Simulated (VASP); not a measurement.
Wanted: the native input for a VASP 6.6.1 run.

- Task: density of states
- Functional: PBE
- Potentials or basis: VASP PAW PBE potentials, release 64 (Hf_pv, Ca_sv, Cl)
- Cutoff: 520 eV
- k mesh: 3 × 3 × 3, shifted
- Occupations: fermi-dirac, width 0.1 eV
- Spin: no spin polarisation
- Dipole correction: no
- k mesh for the DOS: 5 × 5 × 5
- Occupations for the DOS: tetrahedron
- Further INCAR settings: ALGO = Fast; EDIFF = 1e-06

The system is CaHfCl8 (a cell with a defect).

```xyz
10
Lattice="6.4051 -0.0730 -0.0972 -0.0852 7.1627 -0.1414 -2.1386 -0.0889 6.0928" Properties=species:S:1:pos:R:3 pbc="T T T"
Hf    2.5642    2.3438    1.4386
Ca    1.5460    4.6251    4.4523
Cl    1.6883    4.3093   -0.1104
Cl    3.5224    4.2260    2.8328
Cl    2.4847    2.6774    5.9318
Cl    0.6689    2.7774    2.9475
Cl    1.4999    0.9862    0.0786
Cl    3.8184    0.8504    2.8250
Cl    2.7358    6.0156    5.7666
Cl    0.4009    6.0961    3.0245
```

The cell was built by a generator and needn't be a form met in nature.

One way to write it, as run:

POSCAR

```
CaHfCl8
1.0
    6.4051200000     -0.0730430000     -0.0971600000
   -0.0851650000      7.1627000000     -0.1413680000
   -2.1386210000     -0.0889430000      6.0927740000
Hf Ca Cl
1 1 8
Direct
    0.4888370000      0.3353390000      0.2516990000
    0.5019220000      0.6602070000      0.7540680000
    0.2717010000      0.6044000000      0.0002300000
    0.7217130000      0.6034570000      0.4904600000
    0.7251340000      0.3935420000      0.9942670000
    0.2757740000      0.3967470000      0.4973800000
    0.2427310000      0.1404150000      0.0200260000
    0.7577800000      0.1324050000      0.4788180000
    0.7653220000      0.8598080000      0.9786270000
    0.2477580000      0.8600750000      0.5203220000
```

INCAR.step1

```
PREC = Accurate ; ENCUT = 520
EDIFF = 1E-6 ; ISMEAR = -1
SIGMA = 0.1 ; LREAL = F
LASPH = T ; NELM = 100
ALGO = Fast ; ISIF = 2
LWAVE = F ; LCHARG = T
LMAXMIX = 4 ; GGA = PE
NBANDS = 49
```

KPOINTS.step1

```
Automatic mesh
0
Gamma
  3 3 3
  0.5 0 0
```

INCAR.step2

```
PREC = Accurate ; ENCUT = 520
EDIFF = 1E-6 ; ISMEAR = -5
SIGMA = 0.1 ; LREAL = F
LASPH = T ; NELM = 100
ALGO = Fast ; ISIF = 2
LWAVE = F ; LCHARG = F
LMAXMIX = 4 ; GGA = PE
LORBIT = 11 ; NEDOS = 1001
ICHARG = 11
```

KPOINTS.step2

```
Automatic mesh
0
Gamma
  5 5 5
```

Potentials or basis: VASP PAW PBE potentials, release 64 (Hf_pv, Ca_sv, Cl).

The run is started by

```sh
$ cat potpaw_PBE.64/Hf_pv/POTCAR potpaw_PBE.64/Ca_sv/POTCAR potpaw_PBE.64/Cl/POTCAR > POTCAR
$ cp INCAR.step1 INCAR
$ cp KPOINTS.step1 KPOINTS
$ mpirun -np 1 vasp_std > vasp.out
$ cp INCAR.step2 INCAR
$ cp KPOINTS.step2 KPOINTS
$ mpirun -np 1 vasp_std > vasp.out
```

Results of the run:

```yaml
Valence_electrons_inside_the_program's_atomic_spheres: Hf 8.28; Ca 8.41; Cl 5.14, 5.08, 5.15, 5.17, 5.11, 5.04, 5.07
```

Wall time 7.7 min on 1 thread of Intel(R) Xeon(R) 6975P-C (Granite Rapids), on a shared host, peak memory 0.79 GiB.
